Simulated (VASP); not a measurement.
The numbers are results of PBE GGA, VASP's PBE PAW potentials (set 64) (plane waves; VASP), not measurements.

VASP ran on this input.

### INCAR
```
! general
SYSTEM  = CdI2
PREC    = Accurate
ENCUT   = 480
LREAL   = .False.
LASPH   = .True.

! electronic loop
EDIFF   = 1E-7
NELM    = 100
ALGO    = Normal
LMAXMIX = 4

! smearing
ISMEAR  = 0
SIGMA   = 0.05

! functional
GGA     = PE

! ions
IBRION  = 2
NSW     = 40
ISIF    = 3
EDIFFG  = -0.01
PSTRESS = 150

! output
LWAVE   = .False.
LCHARG  = .False.
```

### KPOINTS
```
Automatic mesh
0
Gamma
6 6 4
0 0 0
```

POSCAR:
```
CdI2
1.0
  1.9426908350  -3.3648409269   0.0000000000
  1.9426908350   3.3648409269   0.0000000000
  0.0000000000   0.0000000000   6.1805098018
Cd I
1 2
Direct
  0.0000000000   0.0000000000   0.0000000000
  0.3333330000   0.6666670000   0.2840477291
  0.6666670000   0.3333330000   0.7159522709
```

POTCAR, in this order: Cd I (PBE.64 set). Program: vasp_std.

The run wrote:

### OSZICAR
```
       N       E                     dE             d eps       ncg     rms          rms(c)
DAV:   1     0.161663692960E+03    0.16166E+03   -0.11697E+04   824   0.127E+03
DAV:   2     0.324786644465E+01   -0.15842E+03   -0.15496E+03  1002   0.286E+02
DAV:   3    -0.458522394540E+01   -0.78331E+01   -0.78160E+01   952   0.653E+01
DAV:   4    -0.468815088708E+01   -0.10293E+00   -0.10291E+00  1145   0.713E+00
DAV:   5    -0.468932668924E+01   -0.11758E-02   -0.11758E-02   991   0.586E-01    0.111E+01
DAV:   6    -0.444861577714E+01    0.24071E+00   -0.62708E-01   879   0.979E+00    0.821E+00
DAV:   7    -0.443902260842E+01    0.95932E-02   -0.32678E-01   941   0.406E+00    0.138E+00
DAV:   8    -0.443298764590E+01    0.60350E-02   -0.54122E-02   836   0.292E+00    0.655E-01
DAV:   9    -0.443286732135E+01    0.12032E-03   -0.48160E-03   902   0.661E-01    0.235E-01
DAV:  10    -0.443293337672E+01   -0.66055E-04   -0.19402E-04   966   0.146E-01    0.562E-02
DAV:  11    -0.443293861730E+01   -0.52406E-05   -0.79112E-06  1030   0.226E-02    0.215E-02
DAV:  12    -0.443294302374E+01   -0.44064E-05   -0.52805E-06   853   0.176E-02    0.386E-03
DAV:  13    -0.443294265960E+01    0.36414E-06   -0.37394E-07   986   0.412E-03    0.267E-03
DAV:  14    -0.443294247144E+01    0.18817E-06   -0.10773E-07   667   0.285E-03    0.972E-04
DAV:  15    -0.443294248181E+01   -0.10378E-07   -0.81091E-09   489   0.112E-03
   1 F= 0.31319577E+01 E0= 0.31319577E+01  d E =0.313196E+01
```

OUTCAR:
```
------------------------ aborting loop because EDIFF is reached ----------------------------------------
  FORCE on cell =-STRESS in cart. coord.  units (eV):
  Direction    XX          YY          ZZ          XY          YZ          ZX
  --------------------------------------------------------------------------------------
  Total        7.5810594      7.5810671      7.5847610      0.0000000      0.0000000     -0.0000000
  in kB      150.3204125    150.3205642    150.3938085      0.0000000      0.0000000     -0.0000000
  external PRESSURE =       0.3449284 kB  Pullay stress =     150.0000000 kB
  volume of cell :       80.80
      direct lattice vectors                 reciprocal lattice vectors
     1.942690835 -3.364840927  0.000000000     0.257374972 -0.148595435  0.000000000
     1.942690835  3.364840927  0.000000000     0.257374972  0.148595435  0.000000000
     0.000000000  0.000000000  6.180509802     0.000000000  0.000000000  0.161798951
  FREE ENERGIE OF THE ION-ELECTRON SYSTEM (eV)
  ---------------------------------------------------
  free  energy   TOTEN  =        -4.4329424818 eV

  energy  without entropy=       -4.4329424818  energy(sigma->0) =       -4.43294248
  enthalpy is  TOTEN    =         3.1319576822 eV   P V=        7.5649001641

 reached required accuracy - stopping structural energy minimisation
```
(Selected blocks of OUTCAR.)

Without a dispersion term in the relaxation, distances and binding between the weakly bound layers, chains or molecules are unreliable, and so is what depends on them.

The compound is CdI2 in the 1T layered structure. It was relaxed first under an external pressure of 15 GPa.
